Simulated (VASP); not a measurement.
A run of VASP 6.6.1:

The input INCAR:

```
SYSTEM = Ta2S2N
  PREC = Accurate
  ENCUT = 520
  EDIFF = 1E-6
  ISMEAR = 0
  SIGMA = 0.1
  LREAL = .False.
  LASPH = .True.
  NELM = 100
  ALGO = Fast
  ISIF = 2
  LWAVE = .False.
  LCHARG = .False.
  LDIPOL = .True.
  IDIPOL = 3
  DIPOL = 0.5 0.5 0.467
  GGA = PE
  IVDW = 12
  NBANDS = 28
```

The input KPOINTS:

```
regular mesh
0
Gamma
  12 12 1
  0 0 0
```

The input POSCAR:

```
Ta2S2N
1.0
    3.2820269435      0.0000000000      0.0000000000
   -1.6410134717      2.8423187089      0.0000000000
    0.0000000000      0.0000000000     36.3714314288
Ta N S
2 1 2
Direct
    0.3333333333      0.6666666667      0.4987552398
    0.6666666667      0.3333333333      0.4360443725
    0.0000000000      0.0000000000      0.4673998062
    0.6666666667      0.3333333333      0.5424865908
    0.3333333333      0.6666666667      0.3923130215
```

Potentials or basis: VASP PAW PBE potentials, release 64 (Ta_pv, N, S).

Launch:

```bash
$ cat potpaw_PBE.64/Ta_pv/POTCAR potpaw_PBE.64/N/POTCAR potpaw_PBE.64/S/POTCAR > POTCAR
$ mpirun -np 1 vasp_std > vasp.out
```

Hardware: 1 thread of Intel(R) Xeon(R) 6975P-C (Granite Rapids), on a shared host.

Task: Estimate the wall time of this run.

Result: It took 2.8 min on 1 thread of Intel(R) Xeon(R) 6975P-C (Granite Rapids), on a shared host, peak memory 0.5 GiB. Counts: scf iterations 24, k points 19.
